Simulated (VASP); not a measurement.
Calculation: PW91 GGA, VASP's PBE PAW potentials (set 64) (plane waves; VASP).

VASP ran on this input.

File KPOINTS:
```
Regular mesh
0
gamma
  8 8 8
0 0 0
```

File POSCAR:
```
YN
1
    0.0000000000     2.4400000000     2.4400000000
    2.4400000000     0.0000000000     2.4400000000
    2.4400000000     2.4400000000     0.0000000000
Y N
1 1
Direct
  0.0000000000   0.0000000000   0.0000000000
  0.5000000000   0.5000000000   0.5000000000
```

INCAR:
```
NSW = 60   # most ionic steps
LASPH = T
ALGO = Normal
IBRION = 2   # conjugate gradients
NELM = 100   # most electronic steps
ENCUT = 520
PREC = Accurate
EDIFF = 1E-6   # SCF stop (eV)
ISIF = 3   # ions, shape and volume
LWAVE = F
LCHARG = F
ISMEAR = 0
LREAL = F
LMAXMIX = 4   # l cut-off of mixed one-centre charges
SIGMA = 0.05   # width (eV)
GGA = 91   # PW91
SYSTEM = YN
EDIFFG = -0.01   # ionic stop
```

POTCAR, in this order: Y_sv N (PBE.64 set). Program: vasp_std.

The resulting files:

OSZICAR:
```
       N       E                     dE             d eps       ncg     rms          rms(c)
DAV:   1     0.579267659113E+02    0.57927E+02   -0.88841E+03   704   0.135E+03
DAV:   2    -0.186494521686E+02   -0.76576E+02   -0.69778E+02   888   0.260E+02
DAV:   3    -0.220337371101E+02   -0.33843E+01   -0.33616E+01   900   0.489E+01
DAV:   4    -0.221514768378E+02   -0.11774E+00   -0.11771E+00   900   0.901E+00
DAV:   5    -0.221538516842E+02   -0.23748E-02   -0.23748E-02   896   0.105E+00    0.314E+01
DAV:   6    -0.185096307417E+02    0.36442E+01   -0.18655E+01   820   0.315E+01    0.326E+01
DAV:   7    -0.183451434925E+02    0.16449E+00   -0.14165E+00   856   0.897E+00    0.243E+01
DAV:   8    -0.183340815274E+02    0.11062E-01   -0.28751E-01   844   0.504E+00    0.889E+00
DAV:   9    -0.183216218285E+02    0.12460E-01   -0.45548E-02   836   0.183E+00    0.702E-01
DAV:  10    -0.183217626005E+02   -0.14077E-03   -0.75406E-04   880   0.279E-01    0.623E-01
DAV:  11    -0.183219529585E+02   -0.19036E-03   -0.83624E-04   764   0.316E-01    0.102E-01
DAV:  12    -0.183219410631E+02    0.11895E-04   -0.78144E-05   844   0.817E-02    0.118E-01
DAV:  13    -0.183219407317E+02    0.33138E-06   -0.29051E-06   752   0.169E-02
   1 F= -.18321941E+02 E0= -.18321935E+02  d E =-.183219E+02
       N       E                     dE             d eps       ncg     rms          rms(c)
DAV:   1    -0.184077922280E+02   -0.85851E-01   -0.19044E+00   960   0.118E+01    0.306E+00
DAV:   2    -0.183327218514E+02    0.75070E-01   -0.16121E-01   840   0.351E+00    0.128E+00
DAV:   3    -0.183172191592E+02    0.15503E-01   -0.98758E-02  1068   0.203E+00    0.144E+00
DAV:   4    -0.183180229266E+02   -0.80377E-03   -0.59775E-03   928   0.581E-01    0.958E-01
DAV:   5    -0.183208751601E+02   -0.28522E-02   -0.35954E-03  1128   0.362E-01    0.987E-02
DAV:   6    -0.183209692700E+02   -0.94110E-04   -0.55246E-04  1048   0.168E-01    0.866E-02
DAV:   7    -0.183210019447E+02   -0.32675E-04   -0.54122E-05   856   0.789E-02    0.480E-03
DAV:   8    -0.183210021670E+02   -0.22238E-06   -0.34827E-06   852   0.139E-02
   2 F= -.18321002E+02 E0= -.18321001E+02  d E =0.938565E-03
       N       E                     dE             d eps       ncg     rms          rms(c)
DAV:   1    -0.183496950917E+02   -0.28693E-01   -0.54314E-01   964   0.633E+00    0.164E+00
DAV:   2    -0.183285535588E+02    0.21142E-01   -0.42835E-02   828   0.180E+00    0.655E-01
DAV:   3    -0.183241141666E+02    0.44394E-02   -0.24571E-02  1076   0.105E+00    0.737E-01
DAV:   4    -0.183242808110E+02   -0.16664E-03   -0.18157E-03   964   0.316E-01    0.490E-01
DAV:   5    -0.183250372055E+02   -0.75639E-03   -0.10040E-03  1120   0.178E-01    0.477E-02
DAV:   6    -0.183250552468E+02   -0.18041E-04   -0.11357E-04  1048   0.798E-02    0.470E-02
DAV:   7    -0.183250733248E+02   -0.18078E-04   -0.17997E-05  1016   0.400E-02    0.251E-03
DAV:   8    -0.183250731780E+02    0.14677E-06   -0.10368E-06   556   0.780E-03
   3 F= -.18325073E+02 E0= -.18325071E+02  d E =-.313245E-02
```

### OUTCAR
```
------------------------ aborting loop because EDIFF is reached ----------------------------------------
  FORCE on cell =-STRESS in cart. coord.  units (eV):
  Direction    XX          YY          ZZ          XY          YZ          ZX
  --------------------------------------------------------------------------------------
  Total       -0.0006551     -0.0006551     -0.0006551      0.0000000      0.0000000      0.0000000
  in kB       -0.0356029     -0.0356029     -0.0356029      0.0000000      0.0000000      0.0000000
  external PRESSURE =      -0.0356029 kB  Pullay stress =       0.0000000 kB
  volume of cell :       29.48
      direct lattice vectors                 reciprocal lattice vectors
     0.000000000  2.451882414  2.451882414    -0.203924951  0.203924951  0.203924951
     2.451882414 -0.000000000  2.451882414     0.203924951 -0.203924951  0.203924951
     2.451882414  2.451882414  0.000000000     0.203924951  0.203924951 -0.203924951
 POSITION                                       TOTAL-FORCE (eV/Angst)
 -----------------------------------------------------------------------------------
      0.00000      0.00000      0.00000         0.000000     -0.000000      0.000000
      2.45188      2.45188      2.45188        -0.000000      0.000000     -0.000000
 -----------------------------------------------------------------------------------
    total drift:                                0.000000      0.000000      0.000000
  FREE ENERGIE OF THE ION-ELECTRON SYSTEM (eV)
  ---------------------------------------------------
  free  energy   TOTEN  =       -18.3250731780 eV

  energy  without entropy=      -18.3250686425  energy(sigma->0) =      -18.32507091

 reached required accuracy - stopping structural energy minimisation
```
(Selected blocks of OUTCAR.)

File CONTCAR:
```
YN
   1.00000000000000
     0.0000000000000000    2.4518824142750733    2.4518824142750733
     2.4518824142750733   -0.0000000000000000    2.4518824142750733
     2.4518824142750733    2.4518824142750733    0.0000000000000000
  Y               N
     1     1
Direct
     0.0000000000000000    0.0000000000000000    0.0000000000000000
     0.5000000000000000    0.5000000000000000    0.5000000000000000
```

The compound is YN in the rock salt structure. This run relaxes it. Symmetry was kept, so distortions that lower it aren't found.
